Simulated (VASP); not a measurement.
Computed with PBE GGA, VASP's PBE PAW potentials (set 64) (plane waves; VASP).

A VASP calculation is set up with these files.

### INCAR
```
LMAXMIX = 4   ! l cut-off of mixed one-centre charges
LWAVE = .FALSE.
IBRION = 2   ! conjugate gradients
LASPH = .TRUE.   ! aspherical one-centre terms
EDIFF = 1E-6   ! SCF stop (eV)
LCHARG = .FALSE.
EDIFFG = -0.01   ! ionic stop
SYSTEM = TiN
ENCUT = 520   ! plane-wave cut-off (eV)
ISMEAR = 1   ! Methfessel-Paxton
LREAL = .FALSE.   ! projection in real space or not
PREC = Accurate
SIGMA = 0.1
NELM = 100
ALGO = Normal   ! blocked Davidson
NSW = 60
GGA = PE
ISIF = 3
```

File POSCAR:
```
TiN
1.0
  0.0000000000   2.1200000000   2.1200000000
  2.1200000000   0.0000000000   2.1200000000
  2.1200000000   2.1200000000   0.0000000000
Ti N
1 1
Cartesian
  0.0000000000   0.0000000000   0.0000000000
  2.1200000000   2.1200000000   2.1200000000
```

**KPOINTS**
```
Automatic mesh
0
Gamma
13 13 13
0 0 0
```

POTCAR, in this order: Ti_sv N (PBE.64 set). Program: vasp_std.

The run wrote:

File OUTCAR:
```
 ion  position               nearest neighbor table
   1  0.000  0.000  0.000-   2 2.12   2 2.12   2 2.12   2 2.12   2 2.12   2 2.12
   2  0.500  0.500  0.500-   1 2.12   1 2.12   1 2.12   1 2.12   1 2.12   1 2.12
  LATTYP: Found a face centered cubic cell.
 ALAT       =     4.2400000000
 Subroutine PRICEL returns:
 Original cell was already a primitive cell.
 Subroutine GETGRP returns: Found 48 space group operations
The static configuration has the point symmetry O_h .
The dynamic configuration has the point symmetry O_h .
 Subroutine INISYM returns: Found 48 space group operations
 Subroutine IBZKPT returns following result:
 Found     84 irreducible k-points:

 Following reciprocal coordinates:
            Coordinates               Weight
  0.000000  0.000000  0.000000      1.000000
  0.076923  0.000000  0.000000      8.000000
  0.153846  0.000000  0.000000      8.000000
  0.230769  0.000000  0.000000      8.000000
  0.307692  0.000000  0.000000      8.000000
  0.384615  0.000000  0.000000      8.000000
  0.461538  0.000000  0.000000      8.000000
  0.076923  0.076923  0.000000      6.000000
  0.153846  0.076923  0.000000     24.000000
  0.230769  0.076923  0.000000     24.000000
  0.307692  0.076923  0.000000     24.000000
  0.384615  0.076923  0.000000     24.000000
  0.461538  0.076923  0.000000     24.000000
 -0.461538  0.076923  0.000000     24.000000
 -0.384615  0.076923  0.000000     24.000000
 -0.307692  0.076923  0.000000     24.000000
 -0.230769  0.076923  0.000000     24.000000
 -0.153846  0.076923  0.000000     24.000000
 -0.076923  0.076923  0.000000     12.000000
  0.153846  0.153846  0.000000      6.000000
  0.230769  0.153846  0.000000     24.000000
  0.307692  0.153846  0.000000     24.000000
  0.384615  0.153846  0.000000     24.000000
  0.461538  0.153846  0.000000     24.000000
 -0.461538  0.153846  0.000000     24.000000
 -0.384615  0.153846  0.000000     24.000000
 -0.307692  0.153846  0.000000     24.000000
 -0.230769  0.153846  0.000000     24.000000
 -0.153846  0.153846  0.000000     12.000000
  0.230769  0.230769  0.000000      6.000000
  0.307692  0.230769  0.000000     24.000000
  0.384615  0.230769  0.000000     24.000000
  0.461538  0.230769  0.000000     24.000000
 -0.461538  0.230769  0.000000     24.000000
 -0.384615  0.230769  0.000000     24.000000
 -0.307692  0.230769  0.000000     24.000000
 -0.230769  0.230769  0.000000     12.000000
  0.307692  0.307692  0.000000      6.000000
  0.384615  0.307692  0.000000     24.000000
  0.461538  0.307692  0.000000     24.000000
   k-points           NKPTS =     84   k-points in BZ     NKDIM =     84   number of bands    NBANDS=     12
   number of dos      NEDOS =    301   number of ions     NIONS =      2
   total plane-waves  NPLWV =  13824
   dimension x,y,z NGX =    24 NGY =   24 NGZ =   24
   dimension x,y,z NGXF=    48 NGYF=   48 NGZF=   48
   ions per type =               1   1
   PREC   = accura    normal or accurate (medium, high low for compatibility)
   ISTART =      0    job   : 0-new  1-cont  2-samecut
   ICHARG =      2    charge: 1-file 2-atom 10-const
   ISPIN  =      1    spin polarized calculation?
   LNONCOLLINEAR =      F non collinear calculations
   LSORBIT =      F    spin-orbit coupling
   INIWAV =      1    electr: 0-lowe 1-rand  2-diag
   ENCUT  =  520.0 eV  38.22 Ry    6.18 a.u.   5.57  5.57  5.57*2*pi/ulx,y,z
   NELM   =    100;   NELMIN=  2; NELMDL= -5     # of ELM steps
   EDIFF  = 0.1E-05   stopping-criterion for ELM
   LREAL  =      F    real-space projection
   NLSPLINE    = F    spline interpolate recip. space projectors
   LMAXMIX     =    4 max onsite mixed and CHGCAR
...
```

File OSZICAR:
```
       N       E                     dE             d eps       ncg     rms          rms(c)
DAV:   1     0.143159958710E+03    0.14316E+03   -0.90849E+03  2016   0.171E+03
DAV:   2    -0.116419864068E+02   -0.15480E+03   -0.14860E+03  2148   0.419E+02
DAV:   3    -0.241643510550E+02   -0.12522E+02   -0.12194E+02  2488   0.116E+02
DAV:   4    -0.247877631129E+02   -0.62341E+00   -0.62137E+00  2752   0.247E+01
DAV:   5    -0.248071601000E+02   -0.19397E-01   -0.19395E-01  2692   0.372E+00    0.185E+01
DAV:   6    -0.199531401050E+02    0.48540E+01   -0.31719E+01  2464   0.714E+01    0.667E+00
DAV:   7    -0.196685338881E+02    0.28461E+00   -0.34015E+00  2388   0.236E+01    0.487E+00
DAV:   8    -0.197246214356E+02   -0.56088E-01   -0.10017E+00  2196   0.145E+01    0.341E+00
DAV:   9    -0.196432303678E+02    0.81391E-01   -0.21353E-01  2176   0.714E+00    0.113E+00
DAV:  10    -0.196388526614E+02    0.43777E-02   -0.70259E-02  2188   0.394E+00    0.502E-01
DAV:  11    -0.196375526807E+02    0.13000E-02   -0.65952E-03  2324   0.111E+00    0.143E-01
DAV:  12    -0.196374520366E+02    0.10064E-03   -0.10905E-03  2692   0.529E-01    0.420E-02
DAV:  13    -0.196374400869E+02    0.11950E-04   -0.16898E-04  2580   0.191E-01    0.143E-02
DAV:  14    -0.196374393716E+02    0.71537E-06   -0.73560E-06  2360   0.369E-02
   1 F= -.19637439E+02 E0= -.19637204E+02  d E =-.196374E+02
       N       E                     dE             d eps       ncg     rms          rms(c)
DAV:   1    -0.196714769166E+02   -0.34037E-01   -0.89122E-01  2024   0.155E+01    0.180E+00
DAV:   2    -0.196400473325E+02    0.31430E-01   -0.13342E-01  2172   0.586E+00    0.503E-01
DAV:   3    -0.196360173428E+02    0.40300E-02   -0.24443E-02  2404   0.142E+00    0.188E-01
DAV:   4    -0.196361137949E+02   -0.96452E-04   -0.71957E-03  2140   0.984E-01    0.117E-01
DAV:   5    -0.196365914469E+02   -0.47765E-03   -0.91807E-04  3052   0.299E-01    0.767E-02
DAV:   6    -0.196367112443E+02   -0.11980E-03   -0.13276E-04  2260   0.938E-02    0.742E-02
DAV:   7    -0.196369854116E+02   -0.27417E-03   -0.48822E-04  2960   0.185E-01    0.104E-02
DAV:   8    -0.196369890839E+02   -0.36723E-05   -0.67936E-05  2484   0.583E-02    0.910E-03
DAV:   9    -0.196369900464E+02   -0.96255E-06   -0.37865E-06  2344   0.163E-02
   2 F= -.19636990E+02 E0= -.19636763E+02  d E =0.449325E-03
       N       E                     dE             d eps       ncg     rms          rms(c)
DAV:   1    -0.196493720936E+02   -0.12383E-01   -0.29247E-01  2024   0.875E+00    0.102E+00
DAV:   2    -0.196390426247E+02    0.10329E-01   -0.40886E-02  2168   0.329E+00    0.286E-01
DAV:   3    -0.196377808736E+02    0.12618E-02   -0.75993E-03  2392   0.781E-01    0.105E-01
DAV:   4    -0.196378121837E+02   -0.31310E-04   -0.22698E-03  2148   0.561E-01    0.678E-02
DAV:   5    -0.196379731847E+02   -0.16100E-03   -0.30955E-04  3056   0.178E-01    0.425E-02
DAV:   6    -0.196380133372E+02   -0.40152E-04   -0.43787E-05  2216   0.589E-02    0.440E-02
DAV:   7    -0.196381051220E+02   -0.91785E-04   -0.15142E-04  2956   0.110E-01    0.621E-03
DAV:   8    -0.196381067903E+02   -0.16683E-05   -0.21519E-05  2572   0.326E-02    0.504E-03
DAV:   9    -0.196381070975E+02   -0.30721E-06   -0.63353E-07  1304   0.750E-03
   3 F= -.19638107E+02 E0= -.19637875E+02  d E =-.667726E-03
```

### OUTCAR
```
------------------------ aborting loop because EDIFF is reached ----------------------------------------
  FORCE on cell =-STRESS in cart. coord.  units (eV):
  Direction    XX          YY          ZZ          XY          YZ          ZX
  --------------------------------------------------------------------------------------
  Total       -0.0085445     -0.0085445     -0.0085445      0.0000000     -0.0000000      0.0000000
  in kB       -0.7139414     -0.7139414     -0.7139414      0.0000000     -0.0000000      0.0000000
  external PRESSURE =      -0.7139414 kB  Pullay stress =       0.0000000 kB
  volume of cell :       19.17
      direct lattice vectors                 reciprocal lattice vectors
    -0.000000000  2.124394103  2.124394103    -0.235361226  0.235361226  0.235361226
     2.124394103 -0.000000000  2.124394103     0.235361226 -0.235361226  0.235361226
     2.124394103  2.124394103 -0.000000000     0.235361226  0.235361226 -0.235361226
 POSITION                                       TOTAL-FORCE (eV/Angst)
 -----------------------------------------------------------------------------------
     -0.00000      0.00000      0.00000         0.000000      0.000000      0.000000
      2.12439      2.12439      2.12439        -0.000000     -0.000000     -0.000000
 -----------------------------------------------------------------------------------
    total drift:                                0.000000     -0.000000     -0.000000
  FREE ENERGIE OF THE ION-ELECTRON SYSTEM (eV)
  ---------------------------------------------------
  free  energy   TOTEN  =       -19.6381070975 eV

  energy  without entropy=      -19.6374107237  energy(sigma->0) =      -19.63787497

 reached required accuracy - stopping structural energy minimisation
```
(Selected blocks of OUTCAR.)

CONTCAR:
```
TiN
   1.00000000000000
    -0.0000000000000000    2.1243941033423037    2.1243941033423037
     2.1243941033423037   -0.0000000000000000    2.1243941033423037
     2.1243941033423037    2.1243941033423037   -0.0000000000000000
  Ti              N
     1     1
Direct
     0.0000000000000000    0.0000000000000000    0.0000000000000000
     0.5000000000000000    0.5000000000000000    0.5000000000000000
```

The compound is TiN in the rock salt structure. This run relaxes it. Symmetry was kept, so distortions that lower it aren't found. The electron count is odd and the run is not spin-polarised, which forces a metal.
